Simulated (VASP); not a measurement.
Computed with PBE GGA, VASP's PBE PAW potentials (set 64) (plane waves; VASP).

VASP ran on this input.

KPOINTS:
```
Automatic mesh
0
Gamma
16 16 16
0 0 0
```

### POSCAR
```
V
1.0
 -1.4939674686   1.5163769806   1.5163769806
  1.4939674686  -1.4715579566   1.4715579566
  1.4939674686   1.4715579566  -1.4715579566
V
1
Cartesian
  0.0000000000   0.0000000000   0.0000000000
```

### INCAR
```
SYSTEM=V
PREC=Accurate; ENCUT=480; LREAL=.False.
LASPH=.True.
EDIFF=1E-7; NELM=100; ALGO=Normal
LMAXMIX=4
ISMEAR=1; SIGMA=0.1
GGA=PE
ISIF=2
LWAVE=.False.; LCHARG=.False.
```

POTCAR, in this order: V_sv (PBE.64 set). Program: vasp_std.

What VASP printed:

**OSZICAR**
```
       N       E                     dE             d eps       ncg     rms          rms(c)
DAV:   1     0.822275746980E+02    0.82228E+02   -0.70463E+03 12434   0.135E+03
DAV:   2    -0.892474416722E+01   -0.91152E+02   -0.89244E+02 12776   0.358E+02
DAV:   3    -0.103522012832E+02   -0.14275E+01   -0.13999E+01 13100   0.525E+01
DAV:   4    -0.103623303123E+02   -0.10129E-01   -0.10132E-01 12554   0.440E+00
DAV:   5    -0.103624296989E+02   -0.99387E-04   -0.99388E-04 12956   0.460E-01    0.186E+01
DAV:   6    -0.901361813647E+01    0.13488E+01   -0.54442E+00 12474   0.351E+01    0.181E+00
DAV:   7    -0.899511663233E+01    0.18502E-01   -0.20304E-02 12538   0.208E+00    0.984E-01
DAV:   8    -0.898697886950E+01    0.81378E-02   -0.65211E-03 12516   0.139E+00    0.598E-02
DAV:   9    -0.898701394788E+01   -0.35078E-04   -0.71528E-05 12538   0.145E-01    0.312E-02
DAV:  10    -0.898701995483E+01   -0.60070E-05   -0.69517E-06 12570   0.361E-02    0.412E-03
DAV:  11    -0.898701926137E+01    0.69346E-06   -0.59544E-07 12580   0.129E-02    0.137E-03
DAV:  12    -0.898701916768E+01    0.93691E-07   -0.44075E-08  6272   0.357E-03
   1 F= -.89870192E+01 E0= -.89868810E+01  d E =-.414427E-03
```

### OUTCAR
```
------------------------ aborting loop because EDIFF is reached ----------------------------------------
  FORCE on cell =-STRESS in cart. coord.  units (eV):
  Direction    XX          YY          ZZ          XY          YZ          ZX
  --------------------------------------------------------------------------------------
  Total        0.1563616      0.1294655      0.1294655     -0.0000000     -0.0288078      0.0000000
  in kB       18.7868986     15.5553175     15.5553175     -0.0000000     -3.4612713      0.0000000
  external PRESSURE =      16.6325112 kB  Pullay stress =       0.0000000 kB
  volume of cell :       13.33
      direct lattice vectors                 reciprocal lattice vectors
    -1.493967469  1.516376981  1.516376981     0.000000000  0.329733309  0.329733309
     1.493967469 -1.471557957  1.471557957     0.334679309 -0.005021319  0.334754629
     1.493967469  1.471557957 -1.471557957     0.334679309  0.334754629 -0.005021319
 POSITION                                       TOTAL-FORCE (eV/Angst)
 -----------------------------------------------------------------------------------
      0.00000      0.00000      0.00000         0.000000     -0.000000     -0.000000
 -----------------------------------------------------------------------------------
    total drift:                                0.000000      0.000000      0.000000
  FREE ENERGIE OF THE ION-ELECTRON SYSTEM (eV)
  ---------------------------------------------------
  free  energy   TOTEN  =        -8.9870191677 eV

  energy  without entropy=       -8.9866047408  energy(sigma->0) =       -8.98688103
```
(Selected blocks of OUTCAR.)

The compound is V in the bcc structure. This cell was strained or had an atom moved on purpose. The run is not spin-polarised, so no magnetic state was tried.
